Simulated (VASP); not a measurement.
Computed with r2SCAN meta-GGA, VASP's PBE PAW potentials (set 64) (plane waves; VASP 6.6.1).

VASP ran on this input.

### POSCAR
```
MnCr4CdSe8
1
    0.0000000000     5.4091145516     5.4091145516
    5.4091145516    -0.0000000000     5.4091145516
    5.4091145516     5.4091145516     0.0000000000
Mn Cr Cd Se
1 4 1 8
Direct
  0.5000000000   0.5000000000   0.5000000000
  0.8745330202   0.8745330202   0.3764009392
  0.8745330202   0.3764009392   0.8745330202
  0.8745330202   0.8745330202   0.8745330202
  0.3764009392   0.8745330202   0.8745330202
  0.2500000000   0.2500000000   0.2500000000
  0.1105685785   0.1105685785   0.6682942645
  0.1105685785   0.6682942645   0.1105685785
  0.1105685785   0.1105685785   0.1105685785
  0.6682942645   0.1105685785   0.1105685785
  0.6354613282   0.6354613282   0.0936160153
  0.6354613282   0.0936160153   0.6354613282
  0.6354613282   0.6354613282   0.6354613282
  0.0936160153   0.6354613282   0.6354613282
```

### KPOINTS
```
Automatic mesh
0
Gamma
3 3 3
0 0 0
```

INCAR:
```
NELM  =  100   # most electronic steps
SIGMA  =  0.05   # width (eV)
LREAL  =  Auto   # projection in real space or not
ISMEAR  =  0
LWAVE  =  .FALSE.
IBRION  =  2   # conjugate gradients
LORBIT  =  10
EDIFF  =  1E-6
NSW  =  60   # most ionic steps
LASPH  =  .TRUE.
ALGO  =  Normal   # blocked Davidson
ENCUT  =  400   # plane-wave cut-off (eV)
EDIFFG  =  -0.02
METAGGA  =  R2SCAN
ISIF  =  3
LMIXTAU  =  .TRUE.
SYSTEM  =  MnCr4CdSe8
ISPIN  =  2
PREC  =  Accurate
LMAXMIX  =  4
LCHARG  =  .FALSE.
```

POTCAR, in this order: Mn_pv Cr_pv Cd Se (PBE.64 set). Program: vasp_std. The INCAR's line for the spin-polarised start is left out here.

The resulting files:

**OUTCAR**
```
 ion  position               nearest neighbor table
   1  0.500  0.500  0.500-  13 2.54  12 2.54  11 2.54  14 2.54
   2  0.875  0.875  0.376-   8 2.56  10 2.56   9 2.56  13 2.59  12 2.59  14 2.59
   3  0.875  0.376  0.875-   7 2.56  10 2.56   9 2.56  13 2.59  14 2.59  11 2.59
   4  0.875  0.875  0.875-   7 2.56   8 2.56  10 2.56  11 2.59  12 2.59  14 2.59
   5  0.376  0.875  0.875-   7 2.56   8 2.56   9 2.56  13 2.59  12 2.59  11 2.59
   6  0.250  0.250  0.250-   9 2.61   8 2.61   7 2.61  10 2.61
   7  0.111  0.111  0.668-   3 2.56   5 2.56   4 2.56   6 2.61
   8  0.111  0.668  0.111-   2 2.56   5 2.56   4 2.56   6 2.61
   9  0.111  0.111  0.111-   2 2.56   3 2.56   5 2.56   6 2.61
  10  0.668  0.111  0.111-   2 2.56   3 2.56   4 2.56   6 2.61
  11  0.635  0.635  0.094-   1 2.54   4 2.59   3 2.59   5 2.59
  12  0.635  0.094  0.635-   1 2.54   4 2.59   5 2.59   2 2.59
  13  0.635  0.635  0.635-   1 2.54   2 2.59   3 2.59   5 2.59
  14  0.094  0.635  0.635-   1 2.54   4 2.59   3 2.59   2 2.59
  LATTYP: Found a face centered cubic cell.
 ALAT       =    10.8182291032
 Subroutine PRICEL returns:
 Original cell was already a primitive cell.
 Subroutine GETGRP returns: Found 24 space group operations
The static configuration has the point symmetry T_d .
The dynamic configuration has the point symmetry T_d .
The overall configuration has the point symmetry T_d .
 Subroutine INISYM returns: Found 24 space group operations
 Subroutine IBZKPT returns following result:
 Found      4 irreducible k-points:

 Following reciprocal coordinates:
            Coordinates               Weight
  0.000000  0.000000  0.000000      1.000000
  0.333333  0.000000  0.000000      8.000000
  0.333333  0.333333  0.000000      6.000000
 -0.333333  0.333333  0.000000     12.000000
   k-points           NKPTS =      4   k-points in BZ     NKDIM =      4   number of bands    NBANDS=     80
   number of dos      NEDOS =    301   number of ions     NIONS =     14
   total plane-waves  NPLWV = 125000
   dimension x,y,z NGX =    50 NGY =   50 NGZ =   50
   dimension x,y,z NGXF=   100 NGYF=  100 NGZF=  100
   ions per type =               1   4   1   8
   PREC   = accura    normal or accurate (medium, high low for compatibility)
...
```

**OSZICAR**
```
       N       E                     dE             d eps       ncg     rms          rms(c)
DAV:   1     0.970200171927E+03    0.97020E+03   -0.54973E+04  1488   0.123E+03
DAV:   2    -0.139082071726E+03   -0.11093E+04   -0.10570E+04  1392   0.371E+02
DAV:   3    -0.247691017834E+03   -0.10861E+03   -0.10603E+03  1584   0.117E+02
DAV:   4    -0.251253404630E+03   -0.35624E+01   -0.35435E+01  1560   0.196E+01
DAV:   5    -0.251333912370E+03   -0.80508E-01   -0.80474E-01  1776   0.293E+00    0.272E+01
DAV:   6    -0.234635315518E+03    0.16699E+02   -0.10309E+02  1576   0.586E+01    0.291E+01
DAV:   7    -0.225302930733E+03    0.93324E+01   -0.19437E+01  1576   0.325E+01    0.135E+01
DAV:   8    -0.220846336442E+03    0.44566E+01   -0.50030E+00  1480   0.109E+01    0.816E+00
DAV:   9    -0.221609776450E+03   -0.76344E+00   -0.82862E-01  1512   0.354E+00    0.436E+00
DAV:  10    -0.221539829929E+03    0.69947E-01   -0.21264E-01  1784   0.208E+00    0.187E+00
DAV:  11    -0.221685655330E+03   -0.14583E+00   -0.67482E-02  1504   0.125E+00    0.124E+00
DAV:  12    -0.221711961031E+03   -0.26306E-01   -0.22764E-02  1568   0.686E-01    0.704E-01
DAV:  13    -0.221714563385E+03   -0.26024E-02   -0.63740E-03  1848   0.376E-01    0.454E-01
DAV:  14    -0.221711889165E+03    0.26742E-02   -0.26422E-03  1560   0.291E-01    0.134E-01
DAV:  15    -0.221714564570E+03   -0.26754E-02   -0.17145E-03  1416   0.187E-01    0.103E-01
DAV:  16    -0.221714651292E+03   -0.86722E-04   -0.11347E-04  1816   0.368E-02    0.621E-02
DAV:  17    -0.221714632030E+03    0.19261E-04   -0.28420E-05  1712   0.168E-02    0.182E-02
DAV:  18    -0.221714635604E+03   -0.35737E-05   -0.67945E-06  1496   0.138E-02    0.121E-02
DAV:  19    -0.221714635190E+03    0.41429E-06   -0.97503E-07  1016   0.592E-03
   1 F= -.22171464E+03 E0= -.22171464E+03  d E =-.221715E+03  mag=    17.0000
       N       E                     dE             d eps       ncg     rms          rms(c)
DAV:   1    -0.223842662169E+03   -0.21280E+01   -0.41962E+01  1416   0.425E+01    0.131E+01
DAV:   2    -0.222101804582E+03    0.17409E+01   -0.85107E+00  1440   0.220E+01    0.100E+01
DAV:   3    -0.221817069486E+03    0.28474E+00   -0.10708E+00  1480   0.906E+00    0.313E+00
DAV:   4    -0.221764542938E+03    0.52527E-01   -0.30064E-01  1512   0.279E+00    0.211E+00
DAV:   5    -0.221752302234E+03    0.12241E-01   -0.35109E-02  1528   0.804E-01    0.118E+00
DAV:   6    -0.221749122357E+03    0.31799E-02   -0.67631E-03  1656   0.436E-01    0.701E-01
DAV:   7    -0.221748991713E+03    0.13064E-03   -0.27470E-03  1520   0.284E-01    0.281E-01
DAV:   8    -0.221749111030E+03   -0.11932E-03   -0.48061E-04  1536   0.103E-01    0.153E-01
DAV:   9    -0.221749156873E+03   -0.45843E-04   -0.13377E-04  1672   0.586E-02    0.700E-02
DAV:  10    -0.221749061517E+03    0.95356E-04   -0.16430E-05  1664   0.195E-02    0.229E-02
DAV:  11    -0.221749074809E+03   -0.13293E-04   -0.26287E-06  1128   0.695E-03    0.890E-03
DAV:  12    -0.221749065320E+03    0.94891E-05   -0.51590E-07   968   0.382E-03    0.370E-03
DAV:  13    -0.221749062085E+03    0.32355E-05   -0.24329E-07   840   0.229E-03    0.180E-03
DAV:  14    -0.221749062896E+03   -0.81122E-06   -0.77684E-08   832   0.130E-03
   2 F= -.22174906E+03 E0= -.22174906E+03  d E =-.344277E-01  mag=    17.0000
       N       E                     dE             d eps       ncg     rms          rms(c)
DAV:   1    -0.222059494043E+03   -0.31043E+00   -0.58021E+00  1384   0.160E+01    0.548E+00
DAV:   2    -0.221841153922E+03    0.21834E+00   -0.14093E+00  1496   0.956E+00    0.475E+00
DAV:   3    -0.221780141948E+03    0.61012E-01   -0.15940E-01  1496   0.321E+00    0.115E+00
DAV:   4    -0.221770096606E+03    0.10045E-01   -0.39676E-02  1504   0.930E-01    0.771E-01
DAV:   5    -0.221768427368E+03    0.16692E-02   -0.79076E-03  1504   0.434E-01    0.479E-01
DAV:   6    -0.221767666162E+03    0.76121E-03   -0.15527E-03  1552   0.223E-01    0.327E-01
DAV:   7    -0.221767565695E+03    0.10047E-03   -0.40259E-04  1608   0.123E-01    0.170E-01
DAV:   8    -0.221767579377E+03   -0.13682E-04   -0.13921E-04  1624   0.786E-02    0.749E-02
DAV:   9    -0.221767602536E+03   -0.23159E-04   -0.28660E-05  1632   0.288E-02    0.292E-02
DAV:  10    -0.221767628657E+03   -0.26121E-04   -0.56142E-06  1520   0.161E-02    0.115E-02
DAV:  11    -0.221767636745E+03   -0.80881E-05   -0.11433E-06  1000   0.787E-03    0.331E-03
DAV:  12    -0.221767637207E+03   -0.46190E-06   -0.23752E-07   760   0.248E-03
   3 F= -.22176764E+03 E0= -.22176764E+03  d E =-.530020E-01  mag=    17.0000
       N       E                     dE             d eps       ncg     rms          rms(c)
DAV:   1    -0.221767969173E+03   -0.33243E-03   -0.69316E-03  1416   0.550E-01    0.181E-01
DAV:   2    -0.221767772402E+03    0.19677E-03   -0.16168E-03  1488   0.315E-01    0.151E-01
DAV:   3    -0.221767615517E+03    0.15688E-03   -0.18300E-04  1480   0.112E-01    0.385E-02
DAV:   4    -0.221767630353E+03   -0.14836E-04   -0.42841E-05  1440   0.299E-02    0.264E-02
DAV:   5    -0.221767611295E+03    0.19058E-04   -0.74330E-06  1408   0.127E-02    0.157E-02
DAV:   6    -0.221767617821E+03   -0.65263E-05   -0.13105E-06   944   0.676E-03    0.988E-03
DAV:   7    -0.221767620270E+03   -0.24486E-05   -0.59038E-07   736   0.430E-03    0.479E-03
DAV:   8    -0.221767620295E+03   -0.25333E-07   -0.14479E-07   680   0.229E-03
   4 F= -.22176762E+03 E0= -.22176762E+03  d E =-.529851E-01  mag=    17.0000
       N       E                     dE             d eps       ncg     rms          rms(c)
DAV:   1    -0.221767352255E+03    0.26802E-03   -0.24153E-02  1688   0.169E+00    0.872E-02
DAV:   2    -0.221767817583E+03   -0.46533E-03   -0.36538E-03  1296   0.255E-01    0.661E-02
DAV:   3    -0.221767794975E+03    0.22608E-04   -0.11700E-04  1544   0.606E-02    0.245E-02
DAV:   4    -0.221767770730E+03    0.24244E-04   -0.82797E-06  1480   0.144E-02    0.142E-02
DAV:   5    -0.221767778015E+03   -0.72844E-05   -0.26306E-06  1224   0.833E-03    0.806E-03
DAV:   6    -0.221767768719E+03    0.92958E-05   -0.11412E-06   800   0.494E-03    0.310E-03
DAV:   7    -0.221767768162E+03    0.55735E-06   -0.27061E-07   704   0.248E-03
   5 F= -.22176777E+03 E0= -.22176777E+03  d E =-.147866E-03  mag=    17.0000
```

OUTCAR:
```
------------------------ aborting loop because EDIFF is reached ----------------------------------------
  FORCE on cell =-STRESS in cart. coord.  units (eV):
  Direction    XX          YY          ZZ          XY          YZ          ZX
  --------------------------------------------------------------------------------------
  Total        0.0749863      0.0749863      0.0749863      0.0000000      0.0000000      0.0000000
  in kB        0.3894891      0.3894891      0.3894891      0.0000000      0.0000000      0.0000000
  external PRESSURE =       0.3894891 kB  Pullay stress =       0.0000000 kB
  volume of cell :      308.46
      direct lattice vectors                 reciprocal lattice vectors
     0.000000000  5.362767880  5.362767880    -0.093235436  0.093235436  0.093235436
     5.362767880  0.000000000  5.362767880     0.093235436 -0.093235436  0.093235436
     5.362767880  5.362767880  0.000000000     0.093235436  0.093235436 -0.093235436
 POSITION                                       TOTAL-FORCE (eV/Angst)
 -----------------------------------------------------------------------------------
      5.36277      5.36277      5.36277         0.000000      0.000000      0.000000
      6.70667      6.70667      9.38163        -0.005045     -0.005045      0.005045
      6.70667      9.38163      6.70667        -0.005045      0.005045     -0.005045
      9.38163      9.38163      9.38163         0.005045      0.005045      0.005045
      9.38163      6.70667      6.70667         0.005045     -0.005045     -0.005045
      2.68138      2.68138      2.68138         0.000000      0.000000      0.000000
      4.17880      4.17880      1.18397        -0.004115     -0.004115      0.004115
      4.17880      1.18397      4.17880        -0.004115      0.004115     -0.004115
      1.18397      1.18397      1.18397         0.004115      0.004115      0.004115
      1.18397      4.17880      4.17880         0.004115     -0.004115     -0.004115
      3.90622      3.90622      6.81932        -0.004725     -0.004725      0.004725
      3.90622      6.81932      3.90622        -0.004725      0.004725     -0.004725
      6.81932      6.81932      6.81932         0.004725      0.004725      0.004725
      6.81932      3.90622      3.90622         0.004725     -0.004725     -0.004725
 -----------------------------------------------------------------------------------
    total drift:                                0.000025      0.000025      0.000025
  FREE ENERGIE OF THE ION-ELECTRON SYSTEM (eV)
  ---------------------------------------------------
  free  energy   TOTEN  =      -221.7677681616 eV

  energy  without entropy=     -221.7677681616  energy(sigma->0) =     -221.76776816

 total charge

# of ion       s       p       d       tot
------------------------------------------
    1        0.277   6.199   4.876  11.352
    2        0.395   6.242   4.007  10.644
    3        0.395   6.242   4.007  10.644
    4        0.395   6.242   4.007  10.644
    5        0.395   6.242   4.007  10.644
    6        0.438   0.331   9.560  10.329
    7        1.441   2.476   0.034   3.951
    8        1.441   2.476   0.034   3.951
    9        1.441   2.476   0.034   3.951
   10        1.441   2.476   0.034   3.951
   11        1.437   2.480   0.031   3.948
   12        1.437   2.480   0.031   3.948
   13        1.437   2.480   0.031   3.948
   14        1.437   2.480   0.031   3.948
--------------------------------------------------
tot         13.810  51.322  30.721  95.853

 magnetization (x)

# of ion       s       p       d       tot
------------------------------------------
    1        0.044   0.054   4.248   4.346
    2        0.079   0.047   3.043   3.168
    3        0.079   0.047   3.043   3.168
    4        0.079   0.047   3.043   3.168
    5        0.079   0.047   3.043   3.168
    6        0.012   0.010  -0.007   0.015
    7       -0.004  -0.119   0.010  -0.113
    8       -0.004  -0.119   0.010  -0.113
    9       -0.004  -0.119   0.010  -0.113
   10       -0.004  -0.119   0.010  -0.113
   11       -0.001  -0.115   0.015  -0.102
   12       -0.001  -0.115   0.015  -0.102
   13       -0.001  -0.115   0.015  -0.102
   14       -0.001  -0.115   0.015  -0.102
--------------------------------------------------
tot          0.346  -0.685  16.513  16.173

 reached required accuracy - stopping structural energy minimisation
```
(Selected blocks of OUTCAR.)

**CONTCAR**
```
MnCr4CdSe8
   1.00000000000000
     0.0000000000000000    5.3627678796720764    5.3627678796720764
     5.3627678796720764    0.0000000000000000    5.3627678796720764
     5.3627678796720764    5.3627678796720764    0.0000000000000000
  Mn              Cr              Cd              Se
     1     4     1     8
Direct
     0.5000000000000000    0.5000000000000000    0.5000000000000000
     0.8747004362184632    0.8747004362184632    0.3758986911446068
     0.8747004362184632    0.3758986911446068    0.8747004362184632
     0.8747004362184632    0.8747004362184632    0.8747004362184632
     0.3758986911446068    0.8747004362184632    0.8747004362184632
     0.2500000000000000    0.2500000000000000    0.2500000000000000
     0.1103877291295823    0.1103877291295823    0.6688368126112529
     0.1103877291295823    0.6688368126112529    0.1103877291295823
     0.1103877291295823    0.1103877291295823    0.1103877291295823
     0.6688368126112529    0.1103877291295823    0.1103877291295823
     0.6358021368027731    0.6358021368027731    0.0925935894916863
     0.6358021368027731    0.0925935894916863    0.6358021368027731
     0.6358021368027731    0.6358021368027731    0.6358021368027731
     0.0925935894916863    0.6358021368027731    0.6358021368027731
```

Energy and stress use the plane-wave basis of the starting cell. The Mn and Cr moments start parallel (ferromagnetic) and stay so. Mn antiparallel to Cr, the usual order in manganese chromium spinels, wasn't tried in this run and may lie lower.

The structure comes from a computed database's MnCr4CdSe8 entry (F-43m); how it stands against other phases isn't given here. This run relaxes it. Symmetry was kept, so distortions that lower it aren't found. The start is the result of an earlier pass.
